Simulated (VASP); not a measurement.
A cell of PtS2 (1T layered) near equilibrium:

```xyz
3
Lattice="1.7730 -3.0710 0.0000 1.7730 3.0710 0.0000 0.0000 0.0000 5.6038" Properties=species:S:1:pos:R:3 pbc="T T T"
Pt     0.0000     0.0000     0.0000
S      1.7730     1.0237     1.2340
S      1.7730    -1.0237     4.3698
```

These are r2SCAN meta-GGA, VASP's PBE PAW potentials (set 64) (plane waves; VASP 6.6.1) values and carry that method's errors.

```json
[
 {"run": "as it is", "ΔE (meV/atom)": "0.0", "σxx": "0.11", "σyy": "0.11", "σzz": "-0.02", "largest shear component, with its sign (GPa)": "0.00", "largest force (eV/Å)": "0.001"},
 {"run": "after one change", "ΔE (meV/atom)": "1.0", "σxx": "0.54", "σyy": "-0.28", "σzz": "0.01", "largest shear component, with its sign (GPa)": "0.81", "largest force (eV/Å)": "0.237"}
]
```
Stress is in GPa, positive when the cell is compressed.

Name the change that produced these shifts.
(A) isotropic strain of -3.0 %
(B) isotropic strain of -2.0 %
(C) atom 1 (Pt) moved by 0.075 Å along y
(D) atom 2 (S) moved by -0.025 Å along y

D, atom 2 (S) moved by -0.025 Å along y

The compound is PtS2 in the 1T layered structure.
